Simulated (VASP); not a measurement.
These are PBE GGA, VASP's PBE PAW potentials (set 64) (plane waves; VASP 6.6.1) values and carry that method's errors.

A VASP calculation is set up with these files.

INCAR:
```
PREC = Accurate
LMAXMIX = 4
SIGMA = 0.1
LASPH = .True.   ! aspherical one-centre terms
SYSTEM = Sn
EDIFF = 1E-6   ! SCF stop (eV)
ISIF = 3
GGA = PE
ENCUT = 480   ! plane-wave cut-off (eV)
LWAVE = .False.
NSW = 60
ALGO = Normal
LREAL = .False.
EDIFFG = -0.01   ! ionic stop
LCHARG = .False.
IBRION = 2
ISMEAR = 1   ! Methfessel-Paxton
NELM = 100   ! most electronic steps
```

**POSCAR**
```
Sn
1
    0.0000000000     3.3277363535     3.3277363535
    3.3277363535     0.0000000000     3.3277363535
    3.3277363535     3.3277363535     0.0000000000
Sn
2
Direct
  0.5000000000   0.5000000000   0.5000000000
  0.7500000000   0.7500000000   0.7500000000
```

**KPOINTS**
```
Regular mesh
0
gamma
 9 9 9
```

POTCAR, in this order: Sn_d (PBE.64 set). Program: vasp_std.

Output

### OUTCAR
```
 ion  position               nearest neighbor table
   1  0.500  0.500  0.500-   2 2.88   2 2.88   2 2.88   2 2.88
   2  0.750  0.750  0.750-   1 2.88   1 2.88   1 2.88   1 2.88
  LATTYP: Found a face centered cubic cell.
 ALAT       =     6.6554727070
 Subroutine PRICEL returns:
 Original cell was already a primitive cell.
 Subroutine GETGRP returns: Found 48 space group operations
The static configuration has the point symmetry T_d .
 The point group associated with its full space group is O_h .
The dynamic configuration has the point symmetry T_d .
 Subroutine INISYM returns: Found 48 space group operations
 Subroutine IBZKPT returns following result:
 Found     35 irreducible k-points:

 Following reciprocal coordinates:
            Coordinates               Weight
  0.000000  0.000000  0.000000      1.000000
  0.111111  0.000000  0.000000      8.000000
  0.222222  0.000000  0.000000      8.000000
  0.333333  0.000000  0.000000      8.000000
  0.444444  0.000000  0.000000      8.000000
  0.111111  0.111111  0.000000      6.000000
  0.222222  0.111111  0.000000     24.000000
  0.333333  0.111111  0.000000     24.000000
...
```

### OSZICAR
```
       N       E                     dE             d eps       ncg     rms          rms(c)
DAV:   1     0.204034880294E+03    0.20403E+03   -0.14993E+04  1262   0.211E+03
DAV:   2     0.117601934614E+02   -0.19227E+03   -0.18963E+03  1262   0.424E+02
DAV:   3    -0.711595331249E+01   -0.18876E+02   -0.18788E+02  1406   0.144E+02
DAV:   4    -0.771182036540E+01   -0.59587E+00   -0.59452E+00  1408   0.285E+01
DAV:   5    -0.773164436782E+01   -0.19824E-01   -0.19823E-01  1612   0.508E+00    0.289E+00
DAV:   6    -0.770099866262E+01    0.30646E-01   -0.27231E-02  1522   0.221E+00    0.170E+00
DAV:   7    -0.768622259608E+01    0.14776E-01   -0.45073E-02  1388   0.252E+00    0.169E-01
DAV:   8    -0.768788124419E+01   -0.16586E-02   -0.60067E-03  1358   0.107E+00    0.482E-02
DAV:   9    -0.768818113987E+01   -0.29990E-03   -0.48538E-04  1378   0.248E-01    0.248E-02
DAV:  10    -0.768823328491E+01   -0.52145E-04   -0.10219E-04  1588   0.620E-02    0.551E-03
DAV:  11    -0.768823799958E+01   -0.47147E-05   -0.76139E-06  1396   0.329E-02    0.179E-03
DAV:  12    -0.768823778087E+01    0.21871E-06   -0.10596E-06  1066   0.138E-02
   1 F= -.76882378E+01 E0= -.76880867E+01  d E =-.768824E+01
```

### OUTCAR
```
------------------------ aborting loop because EDIFF is reached ----------------------------------------
  FORCE on cell =-STRESS in cart. coord.  units (eV):
  Direction    XX          YY          ZZ          XY          YZ          ZX
  --------------------------------------------------------------------------------------
  Total       -0.0105629     -0.0105629     -0.0105629      0.0000000     -0.0000000     -0.0000000
  in kB       -0.2296245     -0.2296245     -0.2296245      0.0000000     -0.0000000     -0.0000000
  external PRESSURE =      -0.2296245 kB  Pullay stress =       0.0000000 kB
  volume of cell :       73.70
      direct lattice vectors                 reciprocal lattice vectors
     0.000000000  3.327736354  3.327736354    -0.150252288  0.150252288  0.150252288
     3.327736354  0.000000000  3.327736354     0.150252288 -0.150252288  0.150252288
     3.327736354  3.327736354  0.000000000     0.150252288  0.150252288 -0.150252288
 POSITION                                       TOTAL-FORCE (eV/Angst)
 -----------------------------------------------------------------------------------
      3.32774      3.32774      3.32774         0.000000      0.000000      0.000000
      4.99160      4.99160      4.99160        -0.000000     -0.000000     -0.000000
 -----------------------------------------------------------------------------------
    total drift:                                0.000000      0.000000      0.000000
  FREE ENERGIE OF THE ION-ELECTRON SYSTEM (eV)
  ---------------------------------------------------
  free  energy   TOTEN  =        -7.6882377809 eV

  energy  without entropy=       -7.6877846077  energy(sigma->0) =       -7.68808672

 reached required accuracy - stopping structural energy minimisation
```
(Selected blocks of OUTCAR.)

The compound is Sn in the diamond structure, grey tin, stable below 13 °C. It was relaxed first, which changed the volume by +8 %. The start is the result of an earlier pass.
